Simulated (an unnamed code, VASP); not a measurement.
Two plane-wave programs on SnPtAu3

```
Sn Pt Au
1.0
     4.76082    0.00000    0.00000
     0.00000    4.76082    0.00000
     0.00000    0.00000    4.76082
Sn Pt Au
1 1 3
Cartesian
  0.0000 0.0000 0.0000
  2.3804 2.3804 2.3804
  2.3804 2.3804 0.0000
  0.0000 2.3804 2.3804
  2.3804 0.0000 2.3804
```

Change from the starting cell: species swapped into the Ce3InC type (Pm-3m, No. 221).

Alike in both runs: task relaxation of cell and atoms; functional PBE; k mesh 4 × 4 × 4; occupations gaussian, width 0.1 eV; no spin polarisation.

|  | VASP | unnamed code |
| --- | --- | --- |
| version | VASP 6.6.1 | unnamed code |
| potentials or method | VASP PAW PBE potentials, release 64 (Sn_d, Pt, Au) | scalar-relativistic, plane waves, PAW |
| plane-wave cutoff (eV) | 600 | 420 |
| valence electrons in the cell | 57 | 89 |

The unnamed code gave:

* gap on the k mesh at the Fermi level, each at its own relaxed structure (eV): none
* relaxed volume (Å³/atom): 26.33
* relaxed cell length with the largest relative difference (Å): 5.087
* energy change over the relaxation (meV/atom): -296

Question: Which values does VASP return?

Answer: gap on the k mesh at the Fermi level, each at its own relaxed structure (eV): none; relaxed volume (Å³/atom): 26.33; relaxed cell length with the largest relative difference (Å): 5.087; energy change over the relaxation (meV/atom): -290.

A gap of «none» marks a metal or a gap that the smearing closes. The two sets of potentials don't hold the same shells in valence.

Caveats: the volume moved by over 15 % (VASP). Spin-orbit coupling is left out, which matters for the levels of Au, Pt.

Run times:

|  | VASP | unnamed code |
| --- | --- | --- |
| wall time | not given | 20 s |
| run on | 1 core | 1 thread |
| processor | Intel Xeon Platinum 8559C (Emerald Rapids) | Arm Neoverse V1 |
| launch command | `mpirun -np 1 vasp_std > vasp.out` | `dft run input.yaml --threads 1 --pin off --max-ram 2048MiB --backend cpu --events-out ev --progress --plain --runs-dir out` |

Each time is that of a single run on a host shared with other jobs, which can slow it. The unnamed code's time covers its whole relaxation, of 5 steps. The unnamed code was a development build. These times show the scale of the cost.
